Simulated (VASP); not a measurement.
These are LDA (Ceperley-Alder, Perdew-Zunger), VASP's LDA PAW potentials (set 64) (plane waves; VASP) values and carry that method's errors.

The input files of a VASP run:

INCAR:
```
# general
SYSTEM  = SnPbSe2
PREC    = Accurate
ENCUT   = 400   # plane-wave cut-off (eV)
LREAL   = .FALSE.   # projection in real space or not
LASPH   = .TRUE.
ICHARG  = 11   # fixed density

# electronic loop
EDIFF   = 1E-7   # SCF stop (eV)
NELM    = 100
ALGO    = Normal   # blocked Davidson
LMAXMIX = 4   # l cut-off of mixed one-centre charges

# smearing
ISMEAR  = 0   # Gaussian
SIGMA   = 0.05

# output
LWAVE   = .FALSE.
LCHARG  = .FALSE.
LORBIT  = 11
```

### KPOINTS
```
k-points along high-symmetry lines
12
Line-mode
Reciprocal
  0.000000   0.000000   0.000000 ! GAMMA
  0.500000   0.500000   0.500000 ! T

  0.500000   0.500000   0.500000 ! T
  0.812494   0.187506   0.500000 ! H_2

  0.500000  -0.187506   0.187506 ! H_0
  0.500000   0.000000   0.000000 ! L

  0.500000   0.000000   0.000000 ! L
  0.000000   0.000000   0.000000 ! GAMMA

  0.000000   0.000000   0.000000 ! GAMMA
  0.343753  -0.343753   0.000000 ! S_0

  0.656247   0.000000   0.343753 ! S_2
  0.500000   0.000000   0.500000 ! F

  0.500000   0.000000   0.500000 ! F
  0.000000   0.000000   0.000000 ! GAMMA
```

**POSCAR**
```
SnPbSe2
1
    2.1085794564     1.2173893821     6.8901706178
   -2.1085794564     1.2173893821     6.8901706178
    0.0000000000    -2.4347778086     6.8901706217
Sn Pb Se
1 1 2
Direct
  0.5000000000   0.5000000000   0.5000000000
  0.0000000000   0.0000000000   1.0000000000
  0.7525965867   0.7525965867   0.7525965867
  0.2474034133   0.2474034133   0.2474034133
```

POTCAR, in this order: Sn_d Pb_d Se (LDA.64 set). Program: vasp_std. Read from the step before: CHGCAR.

What VASP printed:

**OUTCAR**
```
 ion  position               nearest neighbor table
   1  0.500  0.500  0.500-   4 2.95   4 2.95   3 2.95   3 2.95   4 2.95   3 2.95
   2  0.000  0.000  0.000-   3 3.01   3 3.01   4 3.01   4 3.01   3 3.01   4 3.01
   3  0.753  0.753  0.753-   1 2.95   1 2.95   1 2.95   2 3.01   2 3.01   2 3.01
   4  0.247  0.247  0.247-   1 2.95   1 2.95   1 2.95   2 3.01   2 3.01   2 3.01
  LATTYP: Found a trigonal (rhomboedric) cell.
 ALAT       =     7.3077079426
 COS(alpha) =     0.8334871874
 Subroutine PRICEL returns:
 Original cell was already a primitive cell.
 Subroutine GETGRP returns: Found 12 space group operations
The static configuration has the point symmetry D_3d.
The dynamic configuration has the point symmetry D_3d.
 Subroutine INISYM returns: Found 12 space group operations
   k-points           NKPTS =     84   k-points in BZ     NKDIM =     84   number of bands    NBANDS=     24
   number of dos      NEDOS =    301   number of ions     NIONS =      4
   total plane-waves  NPLWV = 110592
   dimension x,y,z NGX =    48 NGY =   48 NGZ =   48
   dimension x,y,z NGXF=    96 NGYF=   96 NGZF=   96
   ions per type =               1   1   2
   PREC   = accura    normal or accurate (medium, high low for compatibility)
   ISTART =      0    job   : 0-new  1-cont  2-samecut
   ICHARG =     11    charge: 1-file 2-atom 10-const
   ISPIN  =      1    spin polarized calculation?
   LNONCOLLINEAR =      F non collinear calculations
   LSORBIT =      F    spin-orbit coupling
   INIWAV =      1    electr: 0-lowe 1-rand  2-diag
   ENCUT  =  400.0 eV  29.40 Ry    5.42 a.u.  11.92 11.92 11.92*2*pi/ulx,y,z
   NELM   =    100;   NELMIN=  2; NELMDL= -5     # of ELM steps
   EDIFF  = 0.1E-06   stopping-criterion for ELM
   LREAL  =      F    real-space projection
   NLSPLINE    = F    spline interpolate recip. space projectors
   LMAXMIX     =    4 max onsite mixed and CHGCAR
   VOSKOWN=      0    Vosko Wilk Nusair interpolation
   EDIFFG = 0.1E-05   stopping-criterion for IOM
   NSW    =      0    number of steps for IOM
   NBLOCK =      1;   KBLOCK =      1    inner block; outer block
   IBRION =     -1    ionic relax: 0-MD 1-quasi-New 2-CG
   NFREE  =      0    steps in history (QN), initial steepest desc. (CG)
   ISIF   =      2    stress and relaxation
   ISYM   =      2    0-nonsym 1-usesym 2-fastsym
   TEIN   =    0.0    initial temperature
   TEBEG  =    0.0;   TEEND  =   0.0 temperature during run
   SMASS  =  -3.00    Nose mass-parameter (am)
   PSTRESS=    0.0 pullay stress
   NELECT =      40.0000    total number of electrons
   EFERMI =   0.00;   METHOD = LEGACY
   ISMEAR =     0;   SIGMA  =   0.05  broadening in eV -4-tet -1-fermi 0-gaus
   IALGO  =     38    algorithm
   LDIAG  =      T    sub-space diagonalisation (order eigenvalues)
   IMIX   =      4    mixing-type and parameters
     AMIX     =   0.40;   BMIX     =  1.00
     AMIX_MAG =   1.60;   BMIX_MAG =  1.00
     AMIN     =   0.10
   GGA     = CA    functional components
   VOSKOWN =     0    Vosko Wilk Nusair interpolation
   LHFCALC =     F    Hartree Fock is set to
   LHFONE  =     F    Hartree Fock one center treatment
   AEXX    =    0.0000 exact exchange contribution
   IVDW    =     0    specifies the selected vdW correction
   LEPSILON=     F    determine dielectric tensor
   LRPA    =     F    only Hartree local field effects (RPA)
  energy-cutoff  :      400.00
  volume of cell :      106.12
      direct lattice vectors                 reciprocal lattice vectors
     2.108579456  1.217389382  6.890170618     0.237126468  0.136905014  0.048378089
    -2.108579456  1.217389382  6.890170618    -0.237126468  0.136905014  0.048378089
     0.000000000 -2.434777809  6.890170622     0.000000000 -0.273810028  0.048378108
 k-point     1 :   0.0000 0.0000 0.0000  plane waves:    1901
 k-point     2 :   0.0455 0.0455 0.0455  plane waves:    1910
 k-point     3 :   0.0909 0.0909 0.0909  plane waves:    1913
 k-point     4 :   0.1364 0.1364 0.1364  plane waves:    1913
 k-point     5 :   0.1818 0.1818 0.1818  plane waves:    1901
 k-point     6 :   0.2273 0.2273 0.2273  plane waves:    1901
 k-point     7 :   0.2727 0.2727 0.2727  plane waves:    1915
...
```

File OSZICAR:
```
       N       E                     dE             d eps       ncg     rms          rms(c)
DAV:   1     0.351961111076E+03    0.35196E+03   -0.16707E+04  4032   0.165E+03
DAV:   2     0.242456142794E+02   -0.32772E+03   -0.32407E+03  4240   0.444E+02
DAV:   3    -0.152699981043E+02   -0.39516E+02   -0.38714E+02  5184   0.158E+02
DAV:   4    -0.166834436040E+02   -0.14134E+01   -0.14124E+01  4448   0.346E+01
DAV:   5    -0.167417211266E+02   -0.58278E-01   -0.58267E-01  6336   0.662E+00
DAV:   6    -0.167426471013E+02   -0.92597E-03   -0.92594E-03  5000   0.710E-01
DAV:   7    -0.167426731956E+02   -0.26094E-04   -0.26094E-04  6336   0.124E-01
DAV:   8    -0.167426736550E+02   -0.45937E-06   -0.45987E-06  5312   0.161E-02
DAV:   9    -0.167426736668E+02   -0.11808E-07   -0.11714E-07  4224   0.283E-03
   1 F= -.16742674E+02 E0= -.16742294E+02  d E =-.760182E-03
```

File OUTCAR:
```
 val. band max:        5.8768435892   @ k =   0.0455   0.0000   0.0000

 cond. band min:       5.9427855421   @ k =   0.0455   0.0000   0.0000



 k-point     1 :       0.0000    0.0000    0.0000
  band No.  band energies     occupation
      1     -15.6272      2.00000
      2     -15.6272      2.00000
      3     -15.6173      2.00000
      4     -15.6106      2.00000
      5     -15.6106      2.00000
      6     -11.1548      2.00000
      7     -11.1548      2.00000
      8     -11.1284      2.00000
      9     -11.1116      2.00000
     10     -11.1116      2.00000
     11      -8.3476      2.00000
     12      -7.2129      2.00000
     13      -3.0853      2.00000
     14       0.2577      2.00000
     15       3.5897      2.00000
     16       3.5897      2.00000
     17       3.5909      2.00000
     18       3.9517      2.00000
     19       3.9517      2.00000
     20       5.7589      1.99998
     21       6.1894      0.00000
     22       7.1309      0.00000
     23       7.1309      0.00000
     24      10.3868      0.00000

 k-point     2 :       0.0455    0.0455    0.0455
  band No.  band energies     occupation
      1     -15.6272      2.00000
      2     -15.6272      2.00000
      3     -15.6173      2.00000
      4     -15.6106      2.00000
      5     -15.6106      2.00000
      6     -11.1548      2.00000
      7     -11.1548      2.00000
      8     -11.1284      2.00000
      9     -11.1116      2.00000
     10     -11.1116      2.00000
     11      -8.3434      2.00000
     12      -7.2214      2.00000
     13      -3.0710      2.00000
     14       0.2372      2.00000
     15       3.5908      2.00000
     16       3.5908      2.00000
     17       3.6081      2.00000
     18       3.9487      2.00000
     19       3.9487      2.00000
     20       5.7312      2.00000
     21       6.2234      0.00000
     22       7.1432      0.00000
     23       7.1432      0.00000
     24      10.3401      0.00000

...
```

The density is held fixed in this step, so its total energy and stress have no physical meaning. Unless said otherwise, spin-orbit coupling is left out, though it shifts the bands of the heavy elements here. The band edges printed are the extremes among the points of this path only. They lie one step from Γ, where the gap is already much narrower than at Γ itself, so a finer sampling could find a smaller gap or none.

The structure comes from a computed database's SnPbSe2 entry (R-3m); how it stands against other phases isn't given here. It was relaxed first, which changed the volume by -7 %.
